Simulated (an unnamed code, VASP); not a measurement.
**MoS2 (2H-MoS2 5 layers, 2H (AA')) in two plane-wave programs**

Aim: how closely do two programs agree when they are given the same cell, functional and k mesh? Of the first pair: The structure shown is the start of the unnamed-code relaxation below; VASP solves that cell, so the two are compared at the walk's first step.

Calculated with the unnamed code; plane waves, with VASP 6.6.1 beside it; PBE with D3(BJ).

**1. Starting point**

The cell holds 15 atoms: 10 S and 5 Mo. Cell: a = 3.180 Å, b = 3.180 Å, c = 87.613 Å, α = 90.0°, β = 90.0°, γ = 120.0°. Vacuum lies along c.

**2. The unnamed code: relaxation, PBE with D3(BJ)**

The unnamed code runs on its default PAW (the set named soft_2) files.

The two programs are compared at the cell with which this relaxation starts, whose forces are those of its first step.

File input.yaml:

```yaml
crystal:
  lattice:
    - [3.18, 0.0, 0.0]
    - [-1.59, 2.753960784, 0.0]
    - [0.0, 0.0, 87.6129886932]
  atoms:
    - { symbol: S, position: [0.3333333333, 0.6666666667, 0.3384201411] }
    - { symbol: Mo, position: [0.0, 0.0, 0.3570395136] }
    - { symbol: S, position: [0.3333333333, 0.6666666667, 0.3756588861] }
    - { symbol: S, position: [0.0, 0.0, 0.4099003843] }
    - { symbol: Mo, position: [0.3333333333, 0.6666666667, 0.4285197568] }
    - { symbol: S, position: [0.0, 0.0, 0.4471391293] }
    - { symbol: S, position: [0.3333333333, 0.6666666667, 0.4813806275] }
    - { symbol: Mo, position: [0.0, 0.0, 0.5] }
    - { symbol: S, position: [0.3333333333, 0.6666666667, 0.5186193725] }
    - { symbol: S, position: [0.0, 0.0, 0.5528608707] }
    - { symbol: Mo, position: [0.3333333333, 0.6666666667, 0.5714802432] }
    - { symbol: S, position: [0.0, 0.0, 0.5900996157] }
    - { symbol: S, position: [0.3333333333, 0.6666666667, 0.6243411139] }
    - { symbol: Mo, position: [0.0, 0.0, 0.6429604864] }
    - { symbol: S, position: [0.3333333333, 0.6666666667, 0.6615798589] }
  periodic: [true, true, false]
kpoints:
  mp_grid: { grid: [12, 12, 1] }
hamiltonian:
  xc: pbe
  dispersion: d3bj
scf:
  occupations: { method: fermi_dirac, width: 0.05 }
  convergence: { dr2_threshold: 1.0e-09 }
relax:
  f_tol: 0.004
  max_steps: 90
  cell: {}
output:
  write_potential: true
  write_density: true
  volumetric_format: npy
```

Run with:

```console
dft run input.yaml --threads 4 --pin off --max-ram 8192MiB --backend cpu --events-out ev --progress --plain --runs-dir out
```

Numbers of over 12 decimals in the logs are rounded to 6 here.

Log:

```text
Warning: relax.cell: scf.convergence.dr2_threshold = 1e-9 eV is looser than the 1.02187834502e-10 eV advised for a relaxation that steers and ends on the stress (1e-10 eV for each atom of the cell: 15, times the square of relax.cell.stress_2d_tol = 0.05 N/m over 38.3 Å (the atoms' height at the walk's start and 5 Å past either face), 1.305e-2 GPa, over a crystal's default 0.05). What an SCF threshold leaves in a stress goes as its square root, and in the free energy as the threshold itself, and one threshold admits the most on a small cell: [figures from the program's tests cut] Set scf.convergence.dr2_threshold to 1.02187834502e-10 eV or tighter. [rest of the remark cut]
Engine: dft, aarch64-unknown-linux-gnu
Pseudopotentials: kind: paw
Pseudopotential: S, paw, valence charge 6, recommended cutoff 420 eV (normal), S.paw
Pseudopotential: Mo, paw, valence charge 14, recommended cutoff 420 eV (normal), Mo.paw
Functional definition: PBE
  parameter kappa = 0.804
  parameter beta = 0.066725
  exchange = pbe_x(kappa = kappa, mu = beta*pi^2/3)
  correlation = pbe_c(beta = beta)
Crystal: 15 atoms, lattice volume = 767.279 Å³
Basis set: ecut = 420 eV, 15053 PW (Γ), exchange–correlation on 48×48×1200 points (8 copies of the dense FFT grid, shifted against one another)
Bands: 80, of which v1, the nominal top of the filled ones, is band 65 counted from 1 (64 counted from 0)
Symmetry: 12 space group operations
Space group: P-6m2 (ITA 187), of the structure as read, at distance tolerance 9.2e-5 Å
k-points: 19 of 144 (time reversal used)
Non-local potential: S, projectors of the file, l = 0: 2, l = 1: 2, l = 2: 2
Non-local potential: Mo, projectors of the file, l = 0: 3, l = 1: 2, l = 2: 2, l = 3: 1
PAW form: soft (Blöchl's): semilocal exchange-correlation on the pseudo side does not see the compensation charge
PAW one-centre angular grid: S, 110 points (default); XC on 64 Gauss nodes
PAW one-centre angular grid: Mo, 590 points (default); XC on 64 Gauss nodes
Initial density: superposition of atomic densities (neutral atoms: chi_scale 0, normalization atom), corrected by the library's trained network
Initial wavefunctions: pseudopotential atomic-orbital guess
Functional: x = pbe(κ = 0.804, μ = 0.219515), c = pbe(β = 0.066725)
SCF iter   1: F=—  HF=-33819.365995 eV  |F-HF|=—  |Δ(HF+E_count)|=         —  Δρ=3.31e-3  dr2=1.42e-1  ethr=1.77e-3  ⟨swp⟩=11.1  Hψ=9476  notcnv=0
preconditioner: auto → Resta (q_TF=auto, 2.030 Å⁻¹)  ε∞=3.9  [insulator: Δε(μ)=0.953 eV  Ē_g=7.468 eV  σ=0.050 eV  W_gap=1.00  n_scr=56 (ndim 8)  ℏωp=12.7 eV  f_vac=0.637  D(μ)=0.00/eV (n_scr^D=0)  ε∞_Penn≈3.9  vacuum switching on, ρ_ref=4.0e-3 e/Å³]
SCF iter   2: F=—  HF=-33819.392493 eV  |F-HF|=—  |Δ(HF+E_count)|=   2.65e-2  Δρ=2.22e-3  dr2=1.11e-1  ethr=1.09e-4  ⟨swp⟩=3.7  Hψ=3564  notcnv=0  defer=65
SCF iter   3: F=—  HF=-33819.387439 eV  |F-HF|=—  |Δ(HF+E_count)|=   5.05e-3  Δρ=1.45e-3  dr2=5.29e-3  ethr=8.52e-5  ⟨swp⟩=3.3  Hψ=2684  notcnv=0  defer=65
SCF iter   4: F=—  HF=-33819.395532 eV  |F-HF|=—  |Δ(HF+E_count)|=   8.09e-3  Δρ=3.11e-4  dr2=1.10e-3  ethr=4.07e-6  ⟨swp⟩=3.6  Hψ=3679  notcnv=0  defer=64
SCF iter   5: F=—  HF=-33819.395714 eV  |F-HF|=—  |Δ(HF+E_count)|=   1.83e-4  Δρ=8.69e-5  dr2=1.15e-4  ethr=8.43e-7  ⟨swp⟩=2.7  Hψ=2526  notcnv=0  defer=64
SCF iter   6: F=—  HF=-33819.395730 eV  |F-HF|=—  |Δ(HF+E_count)|=   1.60e-5  Δρ=3.57e-5  dr2=1.13e-5  ethr=8.85e-8  ⟨swp⟩=3.3  Hψ=3019  notcnv=0  defer=64
SCF iter   7: F=—  HF=-33819.395541 eV  |F-HF|=—  |Δ(HF+E_count)|=   1.89e-4  Δρ=2.39e-5  dr2=1.74e-5  ethr=8.68e-9  ⟨swp⟩=3.4  Hψ=3343  notcnv=0  defer=64
SCF iter   8: F=—  HF=-33819.395541 eV  |F-HF|=—  |Δ(HF+E_count)|=   7.28e-7  Δρ=5.43e-6  dr2=5.95e-7  ethr=8.68e-9  ⟨swp⟩=2.4  Hψ=2162  notcnv=0  defer=64
SCF iter   9: F=—  HF=-33819.395541 eV  |F-HF|=—  |Δ(HF+E_count)|=   8.65e-8  Δρ=3.59e-6  dr2=1.46e-7  ethr=4.58e-10  ⟨swp⟩=3.2  Hψ=3217  notcnv=0  defer=64
SCF iter  10: F=—  HF=-33819.395541 eV  |F-HF|=—  |Δ(HF+E_count)|=   5.03e-9  Δρ=2.38e-6  dr2=1.27e-7  ethr=1.12e-10  ⟨swp⟩=2.9  Hψ=3012  notcnv=0  defer=64
SCF iter  11: F=—  HF=-33819.395541 eV  |F-HF|=—  |Δ(HF+E_count)|=   1.69e-8  Δρ=7.64e-7  dr2=1.30e-8  ethr=9.77e-11  ⟨swp⟩=2.9  Hψ=2577  notcnv=0  defer=64
SCF iter  12: F=-33819.395541 eV  HF=-33819.395541 eV  |F-HF|=5.68e-10  |Δ(HF+E_count)|=   1.40e-9  Δρ=2.85e-7  dr2=8.58e-10  ethr=1.00e-12  ⟨swp⟩=10.1  Hψ=13474  notcnv=0
[...]
WARN: The output density's exchange-correlation potential varies sharply where the density is thin. Do not read a vacuum level from v_tot or v_xc, or from such a field of the output density. On a cell that repeats whose density bears no net charge and no dipole along the vacuum's axis use v_es (v_loc + v_h of the components); under efield.dipole_correction with no amplitude use v_es + v_field, which holds any externa [...]
SCF converged after 5 iterations
Free energy (F): -33819.942033 eV
Harris-Foulkes:  -33819.942033 eV  (|F-HF|=2.40e-10)
Internal energy: -33819.942026 eV  (E = F + TS)
E sigma→0 (E₀):  -33819.942029 eV
Entropy (-TS):   -0.000007 eV (-0.000 meV/atom)
Fermi energy:    -4.844009 eV
--- Per-component energies (eV) ---
  E_band       = -2882.566705
  E_kinetic    = 3285.102475
  E_local      = -2132873.394531  (includes V_loc(G=0)·N_el)
  E_nonlocal   = 996.235294
  E_hartree    = 1064252.233120
  E_xc         = -1894.631588
  E_vxc        = -2027.920892  (∫ρ·V_xc dr)
  E_paw        = -22007.927134  (= ΣΔE_a)
  E_vpaw       = -767.053026  (= ΣTr[D̂ρ^β])
  E_aug_tail   = 0.000204  (compensation charges beyond the density's cutoff)
  E_ewald      = 1054428.624733
  E_disp       = -6.184599  (pairwise vdW)
  E_smearing   = -0.000007  (= −TS)
  E_closure    = 0.000000  (closes the sum)
  Σ components = -33819.942033   (vs F -33819.942033, Δ=0.00e0)
--- Forces (eV/Å), atoms counted from 1 ---
  atom   1  S      0.00000000    -0.00000000    -0.00154687
  atom   2  Mo     0.00000000    -0.00000000     0.00022388
  atom   3  S      0.00000000    -0.00000000     0.00185362
  atom   4  S      0.00000000     0.00000000    -0.00078990
  atom   5  Mo     0.00000000     0.00000000    -0.00021677
  atom   6  S      0.00000000     0.00000000     0.00042193
  atom   7  S      0.00000000    -0.00000000    -0.00010885
  atom   8  Mo     0.00000000    -0.00000000     0.00000000
  atom   9  S      0.00000000    -0.00000000     0.00010885
  atom  10  S      0.00000000     0.00000000    -0.00042193
  atom  11  Mo     0.00000000     0.00000000     0.00021677
  atom  12  S     -0.00000000     0.00000000     0.00078990
  atom  13  S     -0.00000000    -0.00000000    -0.00185362
  atom  14  Mo     0.00000000    -0.00000000    -0.00022388
  atom  15  S      0.00000000    -0.00000000     0.00154687
  max |Σ_I F_I| component: 5.55e-17 eV/Å
--- 2D stress c σ (N/m, compression-positive) ---
       -0.009483       0.000000       0.000000
        0.000000      -0.009483       0.000000
        0.000000       0.000000       0.000000
  P = ½ c Tr σ = -0.0095 N/m
--- Band table (eV; the first three rows and the last of 19) ---
  k-point 0: bands = [... 61 lower, -5.8701, -5.5625, -5.3543, -5.2346, -3.1187, -3.1187, -3.1147, -3.1147, ... 11 higher]
  k-point 1: bands = [... 61 lower, -5.9065, -5.6751, -5.5274, -5.4479, -3.2265, -3.2196, -3.2117, -3.2038, ... 11 higher]
  k-point 2: bands = [... 61 lower, -6.1957, -6.0989, -6.0549, -6.0401, -3.7197, -3.6519, -3.5481, -3.4391, ... 11 higher]
  k-point 18: bands = [... 61 lower, -5.9923, -5.9416, -5.8907, -5.8546, -4.1442, -4.1441, -4.1432, -4.1327, ... 11 higher]
  the weakly bound empty levels are not read free of the cell's end (no_gap_told)
--- Relaxed structure (7 steps of the walk, 7 accepted, 1 SCFs on fresh bases) ---
  F+E_penalty+E_count = -33819.94203286 eV   max|allowed force component| = 1.854e-3 eV/Å   (the final SCF, on the basis selected at the relaxed cell)
  cell:  # Å, volume = 753.0316 Å³
    - [3.150337, 0.0, 0.0]
    - [-1.575169, 2.728272, 0.0]
    - [0.0, 0.0, 87.6129886932]
  atoms:
    - { symbol: S, position: [0.333333, 0.666667, 0.344007] }
    - { symbol: Mo, position: [0, -2.0395208157718865e-17, 0.361903] }
    - { symbol: S, position: [0.333333, 0.666667, 0.379781] }
    - { symbol: S, position: [0, -2.0395208157718843e-17, 0.413126] }
    - { symbol: Mo, position: [0.333333, 0.666667, 0.430995] }
    - { symbol: S, position: [0, -2.039520815771884e-17, 0.448864] }
    - { symbol: S, position: [0.333333, 0.666667, 0.482132] }
    - { symbol: Mo, position: [0.0, -2.0395208157718874e-17, 0.5] }
    - { symbol: S, position: [0.333333, 0.666667, 0.517868] }
    - { symbol: S, position: [0, -2.039520815771884e-17, 0.551136] }
    - { symbol: Mo, position: [0.333333, 0.666667, 0.569005] }
    - { symbol: S, position: [0, -2.0395208157718847e-17, 0.586874] }
    - { symbol: S, position: [0.333333, 0.666667, 0.620219] }
    - { symbol: Mo, position: [0, -2.039520815771887e-17, 0.638097] }
    - { symbol: S, position: [0.333333, 0.666667, 0.655993] }
```

Elapsed: 6.9 min, on 4 threads of Arm Neoverse V1, shared host; peak memory 2 GiB.

The column dr2 measures how far the density is from self-consistency, as an energy; F and HF (Harris–Foulkes) agree once it is small.

(Continued in part 2 of 2.)

[Lines on the potential files, build, host, timing and source positions are cut from VASP's logs without a mark.]

[Logs are printed without paths, hosts, clocks, repeated set-up lines and the standing remarks that a program may print on its own settings, such as how far it seeks lower states.]

[Hosts, paths, dates, database ids (printed as entryN), source tags and the programs' standing remarks are cut or masked in the printed files.]

[VASP runs that did not converge can be left out without a line of their own.]
